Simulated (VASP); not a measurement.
# LaP (P4/nmm) in VASP: further runs

LaP is run at these levels: PBEsol; tasks: single point, relaxation of shape and atoms at fixed volume.

Everything below comes from runs of VASP 6.6.1. Logs are shortened: lines on timing, memory, paths and dates and some standing lists are left out, and cuts for length are marked.

### Step 1. The cell of the first run

The structure is tetragonal, space group P4/nmm (No. 129). The conventional cell has a = 5.197 Å, b = 5.197 Å, c = 3.679 Å, α = 90.00°, β = 90.00°, γ = 90.00°. Within 3.9 Å of La (site symmetry 4mm) lie 8 P at 2.91 to 3.52 Å and 6 La at 3.68 to 3.83 Å. P (site symmetry -4m2) has 8 La at 2.91 to 3.52 Å and 6 P at 3.67 to 3.68 Å within 3.8 Å.

### Step 2. Single point, PBEsol (24.84 Å³/atom)

The input, INCAR:

```
ALGO     = Fast           # electronic algorithm
EDIFF    = 1E-6           # SCF threshold, eV
ENCUT    = 520            # plane-wave cutoff, eV
GGA      = PS             # functional
ISIF     = 2              # what is computed and relaxed
ISMEAR   = 0              # smearing method
LASPH    = True           # aspherical terms in the spheres
LCHARG   = True           # write CHGCAR
LELF     = True           # ELF
LREAL    = False          # projectors in reciprocal space
LVHAR    = True         
LWAVE    = False          # write WAVECAR
NBANDS   = 24             # bands
NELM     = 80             # most SCF steps
PREC     = Accurate       # precision mode
SIGMA    = 0.05           # smearing width, eV
```

The input, KPOINTS:

```
k-points
0
Gamma
  6 6 8
```

The input, POSCAR:

```
LaP
1.0
    5.1965267459      0.0000000000      0.0000000000
    0.0000000000      5.1965267459      0.0000000000
    0.0000000000      0.0000000000      3.6793193994
La P
2 2
Direct
    0.5000000000      0.0000000000      0.3533623667
    0.0000000000      0.5000000000      0.6466376333
    0.0000000000      0.0000000000      0.0000000000
    0.5000000000      0.5000000000      0.0000000000
```

Potentials or basis: VASP PAW PBE potentials, release 64 (La, P).

Command:

```bash
> cat potpaw_PBE.64/La/POTCAR potpaw_PBE.64/P/POTCAR > POTCAR
> mpirun -np 1 vasp_std > vasp.out
```

OUTCAR:

```text
EDIFF = 1E-6
   ENCUT = 520
   GGA = PS
   ISIF = 2
   ISMEAR = 0
   LASPH = True
   LREAL = False
   NELM = 80
   PREC = Accurate

 ion  position               nearest neighbor table
   1  0.500  0.000  0.353-   3 2.91   4 2.91   4 2.91   3 2.91
   2  0.000  0.500  0.647-   3 2.91   4 2.91   3 2.91   4 2.91
   3  0.000  0.000  0.000-   1 2.91   2 2.91   2 2.91   1 2.91
   4  0.500  0.500  0.000-   1 2.91   2 2.91   1 2.91   2 2.91

  LATTYP: Found a simple tetragonal cell.
 ALAT       =     5.1965267459
 C/A-ratio  =     0.7080343428

  Lattice vectors:

 A1 = (   5.1965267459,   0.0000000000,   0.0000000000)
 A2 = (   0.0000000000,   5.1965267459,   0.0000000000)
 A3 = (   0.0000000000,   0.0000000000,   3.6793193994)

Analysis of symmetry for initial positions (statically):
=====================================================================
 Subroutine PRICEL returns:
 Original cell was already a primitive cell.

 Routine SETGRP: Setting up the symmetry group for a
 simple tetragonal supercell.

 Subroutine GETGRP returns: Found 16 space group operations
 (whereof  8 operations were pure point group operations)
 out of a pool of 16 trial point group operations.

The static configuration has the point symmetry D_2d.
 The point group associated with its full space group is D_4h.

Analysis of symmetry for dynamics (positions and initial velocities):
=====================================================================
 Subroutine PRICEL returns:
 Original cell was already a primitive cell.

 Routine SETGRP: Setting up the symmetry group for a
 simple tetragonal supercell.

 Subroutine GETGRP returns: Found 16 space group operations
 (whereof  8 operations were pure point group operations)
 out of a pool of 16 trial point group operations.

The dynamic configuration has the point symmetry D_2d.
 The point group associated with its full space group is D_4h.

 Subroutine INISYM returns: Found 16 space group operations
 (whereof  8 operations are pure point group operations),
 and found     1 'primitive' translations

----------------------------------------------------------------------------------------

                                     Primitive cell

  volume of cell :      99.3559

  direct lattice vectors                    reciprocal lattice vectors
     5.196526746  0.000000000  0.000000000     0.192436227  0.000000000  0.000000000
     0.000000000  5.196526746  0.000000000     0.000000000  0.192436227  0.000000000
     0.000000000  0.000000000  3.679319399     0.000000000  0.000000000  0.271789397

  length of vectors
     5.196526746  5.196526746  3.679319399     0.192436227  0.192436227  0.271789397

  position of ions in fractional coordinates (direct lattice)
     0.500000000  0.000000000  0.353362367
     0.000000000  0.500000000  0.646637633
     0.000000000  0.000000000  0.000000000
     0.500000000  0.500000000  0.000000000

  ion indices of the primitive-cell ions
   primitive index   ion index
                 1           1
                 2           2
                 3           3
                 4           4

----------------------------------------------------------------------------------------

 KPOINTS: k-points

Automatic generation of k-mesh.
 Grid dimensions read from file:
 generate k-points for:    6    6    8

 Generating k-lattice:

  Cartesian coordinates                     Fractional coordinates (reciprocal lattice)
     0.032072704  0.000000000  0.000000000     0.166666667  0.000000000  0.000000000
     0.000000000  0.032072704  0.000000000     0.000000000  0.166666667  0.000000000
     0.000000000  0.000000000  0.033973675     0.000000000  0.000000000  0.125000000

  Length of vectors
     0.032072704  0.032072704  0.033973675

  Shift w.r.t. Gamma in fractional coordinates (k-lattice)
     0.000000000  0.000000000  0.000000000

 Subroutine IBZKPT returns following result:
 ===========================================

 Found     50 irreducible k-points:

 Following reciprocal coordinates:
            Coordinates               Weight
  0.000000  0.000000  0.000000      1.000000
  0.166667  0.000000  0.000000      4.000000
  0.333333  0.000000  0.000000      4.000000
  0.500000  0.000000  0.000000      2.000000
  0.166667  0.166667  0.000000      4.000000
  0.333333  0.166667  0.000000      8.000000
[... 16 lines left out ...]
  0.333333  0.000000  0.250000      8.000000
  0.500000  0.000000  0.250000      4.000000
 [... further k-points ...]
   k-points           NKPTS =     50   k-points in BZ     NKDIM =     50   number of bands    NBANDS=     24
   number of dos      NEDOS =    301   number of ions     NIONS =      4
   total plane-waves  NPLWV =  44800
   dimension x,y,z NGX =    40 NGY =   40 NGZ =   28
   dimension x,y,z NGXF=    80 NGYF=   80 NGZF=   56
   ions per type =               2   2
   NGX,Y,Z   is equivalent  to a cutoff of  12.80, 12.80, 12.65 a.u.
[... 24 lines left out ...]
   EMIN   =  10.00;   EMAX   =-10.00  energy-range for DOS
   EFERMI =   0.00;   METHOD = LEGACY
   ISMEAR =     0;   SIGMA  =   0.05  broadening in eV -4-tet -1-fermi 0-gaus
   EFERMI_NEDOS =   21; number of points for ismear=-14 and -15
   IALGO  =     68    algorithm
   IMIX   =      4    mixing-type and parameters
     AMIX     =   0.40;   BMIX     =  1.00
     AMIX_MAG =   1.60;   BMIX_MAG =  1.00
  volume/ion in A,a.u.               =      24.84       167.62
  Fermi-wavevector in a.u.,A,eV,Ry     =   1.122174  2.120601 17.133471  1.259275
  Thomas-Fermi vector in A             =   2.258832
   LORBIT       =      0    0 simple, 1 ext, 2 COOP (PROOUT), +10 PAW based schemes
   GGA     = PS    functional components
   LHFCALC =     F    Hartree Fock is set to
   AEXX    =    0.0000 exact exchange contribution
   IVDW    =     0    specifies the selected vdW correction
   LEPSILON=     F    determine dielectric tensor
   LRPA    =     F    only Hartree local field effects (RPA)
 non-spin polarized calculation
 RMM-DIIS sequential band-by-band and
 Gauss-broadening in eV      SIGMA  =   0.05
  energy-cutoff  :      520.00
  volume of cell :       99.36
 maximum number of plane-waves:      2713
 NGX is ok and might be reduce to    40
   NGX = 19   NGY = 19   NGZ = 13

 number of electron      32.0000007 magnetization

 Free energy of the ion-electron system (eV)
  ---------------------------------------------------
  ext. energy  EPLUGINS =         0.00000000
  ---------------------------------------------------
  free energy    TOTEN  =       -27.39371812 eV

  energy without entropy =      -27.39306355  energy(sigma->0) =      -27.39339084

 E-fermi :   8.1549     XC(G=0): -10.3229

 val. band max:        8.1303450743   @ k =   0.1667   0.1667   0.0000
 cond. band min:       8.2044080273   @ k =   0.0000   0.0000   0.0000
 fundamental gap:      0.0740629530
 Fermi energy:         8.1549245037

 k-point     1 :       0.0000    0.0000    0.0000
  band No.  band energies     occupation
      1     -24.3339      2.00000
      2     -24.2065      2.00000
      3      -8.4368      2.00000
      4      -8.4368      2.00000
      5      -7.8062      2.00000
      6      -7.8062      2.00000
[... 16 lines left out ...]
     23      10.5118      0.00000
     24      10.6306      0.00000

 k-point     2 :       0.1667    0.0000    0.0000
  band No.  band energies     occupation
      1     -24.3250      2.00000
      2     -24.2147      2.00000
      3      -8.4334      2.00000
      4      -8.3970      2.00000
      5      -7.8961      2.00000
      6      -7.8511      2.00000
[... 16 lines left out ...]
     23      10.4885      0.00000
     24      10.5768      0.00000

 k-point     3 :       0.3333    0.0000    0.0000
  band No.  band energies     occupation
      1     -24.3010      2.00000
      2     -24.2373      2.00000
      3      -8.3975      2.00000
      4      -8.2867      2.00000
      5      -8.0966      2.00000
      6      -7.9718      2.00000
[... 16 lines left out ...]
     23      10.3103      0.00000
     24      10.6571      0.00000
[... 514 lines left out ...]
 k-point    23 :       0.3333    0.0000    0.2500
  band No.  band energies     occupation
      1     -24.2547      2.00000
      2     -24.1998      2.00000
      3      -8.4099      2.00000
      4      -8.2375      2.00000
      5      -8.1914      2.00000
      6      -8.0748      2.00000
[... 16 lines left out ...]
     23      10.4563      0.00000
     24      10.6825      0.00000

 k-point    24 :       0.5000    0.0000    0.2500
  band No.  band energies     occupation
      1     -24.2269      2.00000
      2     -24.2269      2.00000
      3      -8.3534      2.00000
      4      -8.3534      2.00000
      5      -8.0608      2.00000
      6      -8.0608      2.00000
[... 16 lines left out ...]
     23      10.5527      0.00000
     24      10.5579      0.00000

 [... further k-points ...]

------------------------ aborting loop because EDIFF is reached ----------------------------------------

  FORCE on cell =-STRESS in cart. coord.  units (eV):
  Direction    XX          YY          ZZ          XY          YZ          ZX
  --------------------------------------------------------------------------------------
  -------------------------------------------------------------------------------------
  Total       -1.2080585     -1.2080585     -1.3266667      0.0000000      0.0000000      0.0000000
  in kB      -19.4807081    -19.4807081    -21.3933399      0.0000000      0.0000000      0.0000000
  external PRESSURE =     -20.1182520 kB  Pullay stress =       0.0000000 kB

 VOLUME and BASIS-vectors are now :
 -----------------------------------------------------------------------------
  energy-cutoff  :      520.00
  volume of cell :       99.36
      direct lattice vectors                 reciprocal lattice vectors
     5.196526746  0.000000000  0.000000000     0.192436227  0.000000000  0.000000000
     0.000000000  5.196526746  0.000000000     0.000000000  0.192436227  0.000000000
     0.000000000  0.000000000  3.679319399     0.000000000  0.000000000  0.271789397

 POSITION                                       TOTAL-FORCE (eV/Angst)
 -----------------------------------------------------------------------------------
      2.59826      0.00000      1.30013         0.000000     -0.000000     -0.015633
      0.00000      2.59826      2.37919        -0.000000     -0.000000      0.015633
      0.00000      0.00000      0.00000        -0.000000      0.000000      0.000000
      2.59826      2.59826      0.00000        -0.000000      0.000000      0.000000
 -----------------------------------------------------------------------------------
    total drift:                                0.000000      0.000000      0.000000

  FREE ENERGIE OF THE ION-ELECTRON SYSTEM (eV)
  ---------------------------------------------------
  free  energy   TOTEN  =       -27.3937181237 eV

  energy  without entropy=      -27.3930635528  energy(sigma->0) =      -27.39339084
```

It took 11 min on 1 thread of Oxide Virtual Turin-like, shared host; peak memory 0.26 GiB.

Results:

| Quantity | Value |
| --- | --- |
| Free energy | -27.3937 eV |
| Pressure | -2.0 GPa |
| Largest force | 0.016 eV/Å |
| Band gap on the k mesh | zero (bands 16 and 17 overlap by 0.40 eV) |

Forces on the atoms (eV/Å):
```
La   0.000  0.000 -0.016
La   0.000  0.000  0.016
P    0.000  0.000  0.000
P    0.000  0.000  0.000
```

Caveat: semilocal functionals underestimate gaps, and a narrow one can read as zero; the PAW data sets were made with another functional, which shifts forces and pressure a little; spin-orbit coupling is left out, which moves the levels of the heavy elements.

### Step 3. Relaxation of shape and atoms at fixed volume, PBEsol (22.93 Å³/atom)

This run uses another cell than the first one, of 22.93 Å³/atom.

The input, INCAR:

```
  ALGO = Fast
  EDIFF = 1E-7
  EDIFFG = -0.01
  ENCUT = 600
  GGA = PS
  IBRION = 2
  ISIF = 4
  ISMEAR = 0
  LASPH = T
  LCHARG = F
  LREAL = F
  LWAVE = F
  NELM = 100
  NSW = 60
  PREC = Accurate
  SIGMA = 0.05
```

KPOINTS is that of step 2.

The input, POSCAR:

```
LaP
1.0
    5.0922979539      0.0000000000      0.0000000000
    0.0000000000      5.0922979539      0.0000000000
    0.0000000000      0.0000000000      3.5367479023
La P
2 2
Direct
    0.5000000000      0.0000000000      0.3720952630
    0.0000000000      0.5000000000      0.6279047370
    0.0000000000      0.0000000000      0.0000000000
    0.5000000000      0.5000000000      0.0000000000
```

Potentials or basis: VASP PAW PBE potentials, release 64 (La, P).

Command:

```bash
> cat potpaw_PBE.64/La/POTCAR potpaw_PBE.64/P/POTCAR > POTCAR
> mpirun -np 1 vasp_std > vasp.out
```

Run time: 28 min. Hardware: 1 thread of Oxide Virtual Turin-like, shared host; peak memory 0.28 GiB.

It converged, with:

| Property | Result |
| --- | --- |
| Free energy | -27.3895 eV |
| Energy gained by relaxing | 0.6 meV/atom |
| Ionic steps | 7 |
| Pressure after relaxing | 2.6 GPa |
| Band gap on the k mesh | zero (bands 16 and 17 overlap by 0.34 eV) |

The path:
```csv
step,energy change (eV),largest force (eV/Å),pressure (GPa),volume (Å³)
1,0.0000,0.0746,3.04,91.71
2,-0.0011,0.0637,2.92,91.71
3,-0.0016,0.0520,2.82,91.71
4,-0.0015,0.0264,2.63,91.71
5,-0.0017,0.0440,2.74,91.71
6,-0.0021,0.0272,2.70,91.71
7,-0.0023,0.0018,2.64,91.71
```

Final structure:
```
La P
1.0
     5.10490    0.00000    0.00000
     0.00000    5.10490    0.00000
     0.00000    0.00000    3.51930
La P
2 2
Direct
  0.50000 0.00000 0.37773
  0.00000 0.50000 0.62227
  0.00000 0.00000 0.00000
  0.50000 0.50000 0.00000
```

Levels at points of the mesh, in eV from the Fermi level:
| k point | band 14 | band 15 | band 16 | band 17 | band 18 | band 19 |
| --- | --- | --- | --- | --- | --- | --- |
| (0.00, 0.00, 0.00) | -0.86 | -0.30 | -0.06 | -0.06 | 0.19 | 1.92 |
| (0.50, 0.00, 0.00) | -1.59 | -0.69 | -0.69 | 1.17 | 1.17 | 1.88 |
| (0.50, 0.50, 0.00) | -1.52 | -0.38 | -0.38 | 0.29 | 0.29 | 1.76 |
| (0.00, 0.00, 0.50) | -3.91 | -1.43 | -1.43 | 0.75 | 1.54 | 2.47 |
| (0.50, 0.00, 0.50) | -3.15 | -1.27 | -1.27 | 1.73 | 1.73 | 2.19 |
| (0.50, 0.50, 0.50) | -2.03 | -0.49 | -0.49 | 0.37 | 0.37 | 1.68 |

Caveat: semilocal functionals underestimate gaps, and a narrow one can read as zero; the PAW data sets were made with another functional, which shifts forces and pressure a little; spin-orbit coupling is left out, which moves the levels of the heavy elements.

### Step 4. Relaxation of shape and atoms at fixed volume, PBEsol (24.84 Å³/atom)

The input, INCAR:

```
SYSTEM = LaP
PREC     = Accurate       ! precision mode
ENCUT    = 600            ! plane-wave cutoff, eV
EDIFF    = 1E-6           ! SCF threshold, eV
ISMEAR   = 0              ! smearing method
SIGMA    = 0.05           ! smearing width, eV
LREAL    = .FALSE.        ! projectors in reciprocal space
LASPH    = .TRUE.         ! aspherical terms in the spheres
NELM     = 60             ! most SCF steps
ALGO     = Fast           ! electronic algorithm
ISIF     = 4              ! what is computed and relaxed
LWAVE    = .FALSE.        ! write WAVECAR
LCHARG   = .FALSE.        ! write CHGCAR
GGA      = PS             ! functional
IBRION   = 2              ! ionic algorithm
NSW      = 60             ! ionic steps
EDIFFG   = -0.01          ! ionic threshold
```

The input, KPOINTS:

```
regular mesh
0
G
  6 6 8
  0 0 0
```

The input, POSCAR:

```
LaP
1.0
    5.2081556884      0.0000000000      0.0000000000
    0.0000000000      5.2081556884      0.0000000000
    0.0000000000      0.0000000000      3.6629071304
La P
2 2
Direct
    0.5000000000      0.0000000000      0.3603119848
    0.0000000000      0.5000000000      0.6396880152
    0.0000000000      0.0000000000      0.0000000000
    0.5000000000      0.5000000000      0.0000000000
```

Command:

```bash
> cat potpaw_PBE.64/La/POTCAR potpaw_PBE.64/P/POTCAR > POTCAR
> mpirun -np 1 vasp_std > vasp.out
```

Run time: 12 min. Hardware: 1 thread of Oxide Virtual Turin-like, shared host; peak memory 0.3 GiB.

Results (log left out):

| Quantity | Value |
| --- | --- |
| Free energy | -27.3945 eV |
| Energy gained by relaxing | 0.6 meV/atom |
| Ionic steps | 5 |
| Pressure after relaxing | -2.1 GPa |
| Largest force after relaxing | 0.008 eV/Å |
| Band gap on the k mesh | zero (bands 16 and 17 overlap by 0.41 eV) |

Forces on the atoms (eV/Å):
```
La   0.000  0.000 -0.008
La   0.000  0.000  0.008
P    0.000  0.000  0.000
P    0.000  0.000  0.000
```

Step by step:
```
step  energy change (eV)  largest force (eV/Å)  pressure (GPa)  volume (Å³)
   1              0.0000                0.0975           -2.49        99.36
   2             -0.0010                0.0712           -2.40        99.36
   3             -0.0022                0.0335           -2.16        99.36
   4             -0.0023                0.0243           -2.09        99.36
   5             -0.0026                0.0079           -2.08        99.36
```

Final structure:
```yaml
crystal:
  lattice:
    - [5.19900, 0.00000, 0.00000]
    - [0.00000, 5.19900, 0.00000]
    - [0.00000, 0.00000, 3.67582]
  atoms:
    - { symbol: La, position: [0.50000, 0.00000, 0.35376] }
    - { symbol: La, position: [0.00000, 0.50000, 0.64624] }
    - { symbol: P, position: [0.00000, 0.00000, 0.00000] }
    - { symbol: P, position: [0.50000, 0.50000, 0.00000] }
```

Levels at points of the mesh, in eV from the Fermi level:
| k point | band 13 | band 14 | band 15 | band 16 | band 17 | band 18 | band 19 | band 20 |
| --- | --- | --- | --- | --- | --- | --- | --- | --- |
| (0.00, 0.00, 0.00) | -1.86 | -0.60 | -0.15 | -0.15 | -0.09 | 0.04 | 1.91 | 2.04 |
| (0.50, 0.00, 0.00) | -1.63 | -1.63 | -0.82 | -0.82 | 1.17 | 1.17 | 1.73 | 1.73 |
| (0.50, 0.50, 0.00) | -1.45 | -1.45 | -0.42 | -0.42 | 0.42 | 0.42 | 1.66 | 1.66 |
| (0.00, 0.00, 0.50) | -3.53 | -3.53 | -1.36 | -1.36 | 0.88 | 1.44 | 2.20 | 2.40 |
| (0.50, 0.00, 0.50) | -2.95 | -2.95 | -1.40 | -1.40 | 1.63 | 1.63 | 2.05 | 2.05 |
| (0.50, 0.50, 0.50) | -2.18 | -2.18 | -0.65 | -0.65 | 0.43 | 0.43 | 1.62 | 1.62 |

Caveat: semilocal functionals underestimate gaps, and a narrow one can read as zero; the PAW data sets were made with another functional, which shifts forces and pressure a little; spin-orbit coupling is left out, which moves the levels of the heavy elements.

### Step 5. The runs side by side

| task | cell | cutoff (eV) | gap on the mesh (eV) | pressure (GPa) | largest force (eV/Å) |
| --- | --- | --- | --- | --- | --- |
| single point | a = 5.197, b = 5.197, c = 3.679 Å, 4 atoms, atomic positions A | 520 | none | -2.0 | 0.02 |
| relaxation of shape and atoms at fixed volume | relaxed from a = 5.092, b = 5.092, c = 3.537 Å, 4 atoms, atomic positions B | 600 | none | 2.6 | - |
| relaxation of shape and atoms at fixed volume | relaxed from a = 5.208, b = 5.208, c = 3.663 Å, 4 atoms, atomic positions C | 600 | none | -2.1 | 0.01 |

Alike in all rows: level PBEsol; potentials or basis VASP PAW PBE potentials, release 64 (La, P); no spin polarisation; k mesh 6 × 6 × 8; smearing gaussian 0.05 eV.

Caveats: semilocal functionals underestimate gaps, and a narrow one can read as zero; the PAW data sets were made with another functional, which shifts forces and pressure a little; spin-orbit coupling is left out, which moves the levels of the heavy elements.

Total energies depend on the potentials used, so only differences within one code and one set of settings carry meaning.

The gap in the log of VASP goes by the Fermi energy; the results here count the filled bands.